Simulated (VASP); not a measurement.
```
CdO
1.0
    3.38181     0.00000     0.00000
    0.00000     4.78261     0.00000
    0.00000     0.00000    32.17271
Cd O
10 10
Cartesian
  0.00000   0.00000   8.54695
  1.69091   2.39130  10.08970
  0.00000   0.00000  11.86883
  1.69091   2.39130  13.53456
  0.00000   0.00000  15.24575
  1.69091   2.39130  16.92696
  0.00000   0.00000  18.63815
  1.69091   2.39130  20.30388
  0.00000   0.00000  22.08301
  1.69091   2.39130  23.62576
  1.69091   0.00000  10.11383
  0.00000   2.39130   8.55105
  1.69091   0.00000  13.53327
  0.00000   2.39130  11.85845
  1.69091   0.00000  16.92955
  0.00000   2.39130  15.24315
  1.69091   0.00000  20.31425
  0.00000   2.39130  18.63944
  1.69091   0.00000  23.62166
  0.00000   2.39130  22.05887
```

Calculation: PBE GGA, VASP's PBE PAW potentials (set 64) (plane waves; VASP). Run with PREC = Normal, LREAL = Auto, 450 eV cut-off, 6×4×1 Γ-centred mesh, Gaussian smearing of 0.050 eV, potentials Cd O.

Estimate the energy per atom (σ→0), band gap (on the k-mesh) with the smallest direct gap where there is one.

```
Property                                                     Value
------------------------  ----------------------------------------
band gap (on the k-mesh)  none (metal, semimetal or under 0.01 eV)
energy per atom (σ→0)                               -3.751 eV/atom
```

Only differences to runs with the same potentials and settings are physical.

The cell is a thin slab with vacuum, built from CdO (rock salt): (110) face.
